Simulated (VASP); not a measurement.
# BiP (Fm-3m) in VASP: further runs

One crystal, BiP, is run at these levels: LDA; tasks: single point, relaxation of cell and atoms.

Program: VASP 6.6.1. These are calculated values, not measurements. Logs are shortened: lines on timing, memory, paths and dates and some standing lists are left out, and cuts for length are marked.

### 1 The crystal as given

It takes space group Fm-3m (No. 225, cubic). Conventional cell: a = 5.727 Å, b = 5.727 Å, c = 5.727 Å, α = 90.00°, β = 90.00°, γ = 90.00°. Around Bi (site symmetry m-3m) lie 6 P at 2.86 Å. P (site symmetry m-3m) has 6 Bi at 2.86 Å as nearest neighbours.

The cell was built by a generator and needn't be a form met in nature.

### 2 Single point, LDA

INCAR reads:

```
SYSTEM = BiP
PREC = Accurate
ENCUT = 520
EDIFF = 1E-6
ISMEAR = 0
SIGMA = 0.1
LREAL = .False.
LASPH = .True.
NELM = 60
ALGO = Normal
ISIF = 2
LWAVE = .False.
LCHARG = .True.
GGA = CA
LELF = .True.
LVHAR = .True.
NBANDS = 17
```

KPOINTS reads:

```
regular mesh
0
Gamma
  8 8 8
  0 0 0
```

POSCAR reads:

```
BiP
1.0
   -2.8632591808      0.0000000000      2.8632591808
    0.0000000000      2.8632591808      2.8632591808
   -2.8632591808      2.8632591808      0.0000000000
Bi P
1 1
Direct
    0.5000000000      0.5000000000      0.5000000000
    0.0000000000      0.0000000000      0.0000000000
```

Potentials or basis: VASP PAW LDA potentials, release 64 (Bi_d, P).

Launch:

```console
cat potpaw_LDA.64/Bi_d/POTCAR potpaw_LDA.64/P/POTCAR > POTCAR
mpirun -np 1 vasp_std > vasp.out
```

OUTCAR:

```text
SYSTEM = BiP
   PREC = Accurate
   ENCUT = 520
   EDIFF = 1E-6
   ISMEAR = 0
   LREAL = .False.
   LASPH = .True.
   NELM = 60
   ISIF = 2
   GGA = CA

 ion  position               nearest neighbor table
   1  0.500  0.500  0.500-   2 2.86   2 2.86   2 2.86   2 2.86   2 2.86   2 2.86
   2  0.000  0.000  0.000-   1 2.86   1 2.86   1 2.86   1 2.86   1 2.86   1 2.86

  LATTYP: Found a face centered cubic cell.
 ALAT       =     5.7265183616

  Lattice vectors:

 A1 = (  -2.8632591808,   0.0000000000,   2.8632591808)
 A2 = (   0.0000000000,   2.8632591808,   2.8632591808)
 A3 = (  -2.8632591808,   2.8632591808,   0.0000000000)

Analysis of symmetry for initial positions (statically):
=====================================================================
 Subroutine PRICEL returns:
 Original cell was already a primitive cell.

 Routine SETGRP: Setting up the symmetry group for a
 face centered cubic supercell.

 Subroutine GETGRP returns: Found 48 space group operations
 (whereof 48 operations were pure point group operations)
 out of a pool of 48 trial point group operations.

The static configuration has the point symmetry O_h .

Analysis of symmetry for dynamics (positions and initial velocities):
=====================================================================
 Subroutine PRICEL returns:
 Original cell was already a primitive cell.

 Routine SETGRP: Setting up the symmetry group for a
 face centered cubic supercell.

 Subroutine GETGRP returns: Found 48 space group operations
 (whereof 48 operations were pure point group operations)
 out of a pool of 48 trial point group operations.

The dynamic configuration has the point symmetry O_h .

 Subroutine INISYM returns: Found 48 space group operations
 (whereof 48 operations are pure point group operations),
 and found     1 'primitive' translations

----------------------------------------------------------------------------------------

                                     Primitive cell

  volume of cell :      46.9474

  direct lattice vectors                    reciprocal lattice vectors
    -2.863259181  0.000000000  2.863259181    -0.174626175 -0.174626175  0.174626175
     0.000000000  2.863259181  2.863259181     0.174626175  0.174626175  0.174626175
    -2.863259181  2.863259181  0.000000000    -0.174626175  0.174626175 -0.174626175

  length of vectors
     4.049259966  4.049259966  4.049259966     0.302461408  0.302461408  0.302461408

  position of ions in fractional coordinates (direct lattice)
     0.500000000  0.500000000  0.500000000
     0.000000000  0.000000000  0.000000000

  ion indices of the primitive-cell ions
   primitive index   ion index
                 1           1
                 2           2

----------------------------------------------------------------------------------------

 KPOINTS: regular mesh

Automatic generation of k-mesh.
 Grid dimensions read from file:
 generate k-points for:    8    8    8

 Generating k-lattice:

  Cartesian coordinates                     Fractional coordinates (reciprocal lattice)
    -0.021828272 -0.021828272  0.021828272     0.125000000  0.000000000  0.000000000
     0.021828272  0.021828272  0.021828272     0.000000000  0.125000000  0.000000000
    -0.021828272  0.021828272 -0.021828272     0.000000000  0.000000000  0.125000000

  Length of vectors
     0.037807676  0.037807676  0.037807676

  Shift w.r.t. Gamma in fractional coordinates (k-lattice)
     0.000000000  0.000000000  0.000000000

 Subroutine IBZKPT returns following result:
 ===========================================

 Found     29 irreducible k-points:

 Following reciprocal coordinates:
            Coordinates               Weight
  0.000000  0.000000  0.000000      1.000000
  0.125000  0.000000  0.000000      8.000000
  0.250000  0.000000  0.000000      8.000000
  0.375000  0.000000  0.000000      8.000000
  0.500000  0.000000  0.000000      4.000000
  0.125000  0.125000  0.000000      6.000000
[... 16 lines left out ...]
  0.500000  0.250000  0.125000     48.000000
 -0.375000  0.250000  0.125000     24.000000
 [... further k-points ...]
   k-points           NKPTS =     29   k-points in BZ     NKDIM =     29   number of bands    NBANDS=     17
   number of dos      NEDOS =    301   number of ions     NIONS =      2
   total plane-waves  NPLWV =  27000
   dimension x,y,z NGX =    30 NGY =   30 NGZ =   30
   dimension x,y,z NGXF=    60 NGYF=   60 NGZF=   60
   ions per type =               1   1
   NGX,Y,Z   is equivalent  to a cutoff of  12.32, 12.32, 12.32 a.u.
   NGXF,Y,Z  is equivalent  to a cutoff of  24.63, 24.63, 24.63 a.u.
 SYSTEM =  BiP
   PREC   = accura    normal or accurate (medium, high low for compatibility)
   ISTART =      0    job   : 0-new  1-cont  2-samecut
   ICHARG =      2    charge: 1-file 2-atom 10-const
   ISPIN  =      1    spin polarized calculation?
   LNONCOLLINEAR =      F non collinear calculations
   LSORBIT =      F    spin-orbit coupling
   LASPH  =      T    aspherical Exc in radial PAW
   ENCUT  =  520.0 eV  38.22 Ry    6.18 a.u.   7.53  7.53  7.53*2*pi/ulx,y,z
   NELM   =     60;   NELMIN=  2; NELMDL= -5     # of ELM steps
   EDIFF  = 0.1E-05   stopping-criterion for ELM
   LREAL  =      F    real-space projection
   EDIFFG = 0.1E-04   stopping-criterion for IOM
   NSW    =      0    number of steps for IOM
   IBRION =     -1    ionic relax: 0-MD 1-quasi-New 2-CG
   NFREE  =      0    steps in history (QN), initial steepest desc. (CG)
   ISIF   =      2    stress and relaxation
   ISYM   =      2    0-nonsym 1-usesym 2-fastsym
   POTIM  = 0.5000    time-step for ionic-motion
   TEBEG  =    0.0;   TEEND  =   0.0 temperature during run
   PSTRESS=    0.0 pullay stress
   NELECT =      20.0000    total number of electrons
   NUPDOWN=      -1.0000    fix difference up-down
   EMIN   =  10.00;   EMAX   =-10.00  energy-range for DOS
   EFERMI =   0.00;   METHOD = LEGACY
   ISMEAR =     0;   SIGMA  =   0.10  broadening in eV -4-tet -1-fermi 0-gaus
   EFERMI_NEDOS =   21; number of points for ismear=-14 and -15
   IALGO  =     38    algorithm
   IMIX   =      4    mixing-type and parameters
     AMIX     =   0.40;   BMIX     =  1.00
     AMIX_MAG =   1.60;   BMIX_MAG =  1.00
  volume/ion in A,a.u.               =      23.47       158.41
  Fermi-wavevector in a.u.,A,eV,Ry     =   1.231821  2.327804 20.645239  1.517382
  Thomas-Fermi vector in A             =   2.366615
   LORBIT       =      0    0 simple, 1 ext, 2 COOP (PROOUT), +10 PAW based schemes
   GGA     = CA    functional components
   LHFCALC =     F    Hartree Fock is set to
   AEXX    =    0.0000 exact exchange contribution
   IVDW    =     0    specifies the selected vdW correction
   LEPSILON=     F    determine dielectric tensor
   LRPA    =     F    only Hartree local field effects (RPA)
 non-spin polarized calculation
 Gauss-broadening in eV      SIGMA  =   0.10
  energy-cutoff  :      520.00
  volume of cell :       46.95
 maximum number of plane-waves:      1283
   NGX = 15   NGY = 15   NGZ = 15

 number of electron      19.9999991 magnetization

 Free energy of the ion-electron system (eV)
  ---------------------------------------------------
  ext. energy  EPLUGINS =         0.00000000
  ---------------------------------------------------
  free energy    TOTEN  =       -10.40550057 eV

  energy without entropy =      -10.40264983  energy(sigma->0) =      -10.40407520

 E-fermi :   7.9061     XC(G=0): -10.6568

 val. band max:        7.8666309483   @ k =  -0.2500   0.1250   0.0000
 cond. band min:       8.0661754684   @ k =   0.5000   0.0000   0.0000
 fundamental gap:      0.1995445200
 Fermi energy:         7.9060564211

 k-point     1 :       0.0000    0.0000    0.0000
  band No.  band energies     occupation
      1     -15.2326      2.00000
      2     -15.2326      2.00000
      3     -15.2308      2.00000
      4     -15.2308      2.00000
      5     -15.2308      2.00000
      6      -6.4851      2.00000
[... 9 lines left out ...]
     16      13.3449      0.00000
     17      15.4253      0.00000

 k-point     2 :       0.1250    0.0000    0.0000
  band No.  band energies     occupation
      1     -15.2347      2.00000
      2     -15.2347      2.00000
      3     -15.2299      2.00000
      4     -15.2262      2.00000
      5     -15.2262      2.00000
      6      -6.2861      2.00000
[... 9 lines left out ...]
     16      13.7274      0.00000
     17      16.7840      0.00000

 k-point     3 :       0.2500    0.0000    0.0000
  band No.  band energies     occupation
      1     -15.2404      2.00000
      2     -15.2404      2.00000
      3     -15.2278      2.00000
      4     -15.2145      2.00000
      5     -15.2145      2.00000
      6      -5.6951      2.00000
[... 9 lines left out ...]
     16      14.6973      0.00000
     17      19.3213      0.00000

 k-point     4 :       0.3750    0.0000    0.0000
  band No.  band energies     occupation
      1     -15.2461      2.00000
      2     -15.2461      2.00000
      3     -15.2258      2.00000
      4     -15.2026      2.00000
      5     -15.2026      2.00000
      6      -4.7435      2.00000
[... 9 lines left out ...]
     16      16.1043      0.00000
     17      19.7304      0.00000

 k-point     5 :       0.5000    0.0000    0.0000
  band No.  band energies     occupation
      1     -15.2485      2.00000
      2     -15.2485      2.00000
      3     -15.2250      2.00000
      4     -15.1977      2.00000
      5     -15.1977      2.00000
      6      -3.8031      2.00000
[... 9 lines left out ...]
     16      17.1682      0.00000
     17      17.9293      0.00000

 k-point     6 :       0.1250    0.1250    0.0000
  band No.  band energies     occupation
      1     -15.2380      2.00000
      2     -15.2333      2.00000
      3     -15.2298      2.00000
      4     -15.2244      2.00000
      5     -15.2244      2.00000
      6      -6.2206      2.00000
[... 9 lines left out ...]
     16      14.4771      0.00000
     17      16.0795      0.00000

 k-point     7 :       0.2500    0.1250    0.0000
  band No.  band energies     occupation
      1     -15.2442      2.00000
      2     -15.2329      2.00000
      3     -15.2320      2.00000
      4     -15.2169      2.00000
      5     -15.2132      2.00000
      6      -5.7636      2.00000
[... 9 lines left out ...]
     16      15.4406      0.00000
     17      17.4952      0.00000

 k-point     8 :       0.3750    0.1250    0.0000
  band No.  band energies     occupation
      1     -15.2499      2.00000
      2     -15.2377      2.00000
      3     -15.2278      2.00000
      4     -15.2087      2.00000
      5     -15.2013      2.00000
      6      -4.9386      2.00000
[... 9 lines left out ...]
     16      16.7305      0.00000
     17      19.3410      0.00000
[... 203 lines left out ...]
      1     -15.2746      2.00000
      2     -15.2428      2.00000
      3     -15.2175      2.00000
      4     -15.1909      2.00000
      5     -15.1890      2.00000
      6      -3.7377      2.00000
[... 9 lines left out ...]
     16      18.8449      0.00000
     17      18.8978      0.00000

 k-point    20 :      -0.3750    0.3750    0.0000
  band No.  band energies     occupation
      1     -15.2680      2.00000
      2     -15.2307      2.00000
      3     -15.2241      2.00000
      4     -15.1979      2.00000
      5     -15.1922      2.00000
      6      -3.2697      2.00000
[... 9 lines left out ...]
     16      17.8066      0.00000
     17      19.9466      0.00000

 k-point    21 :       0.5000    0.5000    0.0000
  band No.  band energies     occupation
      1     -15.2805      2.00000
      2     -15.2480      2.00000
      3     -15.2135      2.00000
      4     -15.1862      2.00000
      5     -15.1862      2.00000
      6      -3.6450      2.00000
[... 9 lines left out ...]
     16      19.8255      0.00000
     17      19.8255      0.00000

 k-point    22 :       0.3750    0.2500    0.1250
  band No.  band energies     occupation
      1     -15.2502      2.00000
      2     -15.2325      2.00000
      3     -15.2319      2.00000
      4     -15.2094      2.00000
      5     -15.2051      2.00000
      6      -5.1941      2.00000
[... 9 lines left out ...]
     16      17.1400      0.00000
     17      17.2755      0.00000

 k-point    23 :       0.5000    0.2500    0.1250
  band No.  band energies     occupation
      1     -15.2543      2.00000
      2     -15.2354      2.00000
      3     -15.2253      2.00000
      4     -15.2050      2.00000
      5     -15.1989      2.00000
      6      -4.2982      2.00000
[... 9 lines left out ...]
     16      17.4227      0.00000
     17      18.8310      0.00000

 k-point    24 :      -0.3750    0.2500    0.1250
  band No.  band energies     occupation
      1     -15.2558      2.00000
      2     -15.2374      2.00000
      3     -15.2184      2.00000
      4     -15.2080      2.00000
      5     -15.1953      2.00000
      6      -3.4807      2.00000
[... 9 lines left out ...]
     16      18.1260      0.00000
     17      18.8815      0.00000

 [... further k-points ...]

------------------------ aborting loop because EDIFF is reached ----------------------------------------

  FORCE on cell =-STRESS in cart. coord.  units (eV):
  Direction    XX          YY          ZZ          XY          YZ          ZX
  --------------------------------------------------------------------------------------
  -------------------------------------------------------------------------------------
  Total        0.0888657      0.0888657      0.0888657     -0.0000000     -0.0000000     -0.0000000
  in kB        3.0327242      3.0327242      3.0327242     -0.0000000     -0.0000000     -0.0000000
  external PRESSURE =       3.0327242 kB  Pullay stress =       0.0000000 kB

 VOLUME and BASIS-vectors are now :
 -----------------------------------------------------------------------------
  energy-cutoff  :      520.00
  volume of cell :       46.95
      direct lattice vectors                 reciprocal lattice vectors
    -2.863259181  0.000000000  2.863259181    -0.174626175 -0.174626175  0.174626175
     0.000000000  2.863259181  2.863259181     0.174626175  0.174626175  0.174626175
    -2.863259181  2.863259181  0.000000000    -0.174626175  0.174626175 -0.174626175

 POSITION                                       TOTAL-FORCE (eV/Angst)
 -----------------------------------------------------------------------------------
     -2.86326      2.86326      2.86326         0.000000     -0.000000     -0.000000
      0.00000      0.00000      0.00000        -0.000000      0.000000      0.000000
 -----------------------------------------------------------------------------------
    total drift:                                0.000000      0.000000      0.000000

  FREE ENERGIE OF THE ION-ELECTRON SYSTEM (eV)
  ---------------------------------------------------
  free  energy   TOTEN  =       -10.4055005676 eV

  energy  without entropy=      -10.4026498307  energy(sigma->0) =      -10.40407520
```

It took 13 s on 1 thread of AMD EPYC 9R45 (Zen 5), shared host; peak memory 0.13 GiB.

Results:

| Item | Value |
| --- | --- |
| Free energy | -10.4055 eV |
| Pressure | 0.3 GPa |
| Band gap on the k mesh | none (metal or under the smearing width) |

Caveat: spin-orbit coupling is left out, which moves the levels of the heavy elements.

### 3 Relaxation of cell and atoms, LDA

This run uses another cell than the first one, of 14.04 Å³/atom, 0.598 times its volume.

INCAR reads:

```
PREC = Accurate
ENCUT = 600
EDIFF = 1E-6
ISMEAR = 0
SIGMA = 0.1
LREAL = False
LASPH = True
NELM = 100
ALGO = Normal
ISIF = 3
LWAVE = False
LCHARG = False
IBRION = 2
NSW = 100
EDIFFG = -0.05
```

KPOINTS reads:

```
regular mesh
0
Gamma
  8 8 8
```

POSCAR reads:

```
BiP
1.0
   -2.4125200000      0.0000000000      2.4125200000
    0.0000000000      2.4125200000      2.4125200000
   -2.4125200000      2.4125200000      0.0000000000
Bi P
1 1
Direct
    0.5000000000      0.5000000000      0.5000000000
    0.0000000000      0.0000000000      0.0000000000
```

Potentials or basis: VASP PAW LDA potentials, release 64 (Bi_d, P).

Launch:

```console
cat potpaw_LDA.64/Bi_d/POTCAR potpaw_LDA.64/P/POTCAR > POTCAR
mpirun -np 1 vasp_std > vasp.out
```

Wall time 42 s (1 thread of AMD EPYC 9R45 (Zen 5), shared host); peak memory 0.12 GiB.

Results (log left out):

| Property | Result |
| --- | --- |
| Free energy | -10.3995 eV |
| Relaxed volume | 23.54 Å³/atom |
| Relaxed cell | a = 4.053 Å, b = 4.053 Å, c = 4.053 Å, α = 60.00°, β = 60.00°, γ = 60.00° |
| Space group after relaxing (to 0.05 Å) | Fm-3m (No. 225) |
| Energy gained by relaxing | 2362.0 meV/atom |
| Ionic steps | 5 |
| Pressure after relaxing | 0.2 GPa |
| Band gap on the k mesh | none (metal or under the smearing width) |

Step by step:
| step | energy change (eV) | largest force (eV/Å) | pressure (GPa) | volume (Å³) |
| --- | --- | --- | --- | --- |
| 1 | 0.0000 | 0.0000 | 123.28 | 28.08 |
| 2 | -1.0157 | 0.0000 | -11.18 | 98.86 |
| 3 | -4.6688 | 0.0000 | -4.90 | 50.55 |
| 4 | -4.7107 | 0.0000 | -2.56 | 48.77 |
| 5 | -4.7241 | 0.0000 | 0.16 | 47.07 |

Final structure:
```
Bi P
1.0
    -2.86579    0.00000    2.86579
     0.00000    2.86579    2.86579
    -2.86579    2.86579    0.00000
Bi P
1 1
Cartesian
  -2.8658 2.8658 2.8658
  0.0000 0.0000 0.0000
```

Levels at points of the mesh, in eV from the Fermi level:
```tsv
k point	band 8	band 9	band 10	band 11	band 12	band 13
(0.00, 0.00, 0.00)	-1.90	-1.90	-1.90	4.06	4.06	4.06
(0.50, 0.00, 0.00)	-1.02	-1.02	-0.09	-0.09	-0.09	0.16
(0.50, 0.50, 0.00)	-6.43	-4.01	-4.01	2.34	5.87	5.87
```

Caveat: the volume moved by over 15 % at a fixed basis, so the end points are rough; spin-orbit coupling is left out, which moves the levels of the heavy elements; the relaxation stopped at a loose force limit of 0.05 eV/Å, so its end isn't a converged minimum.
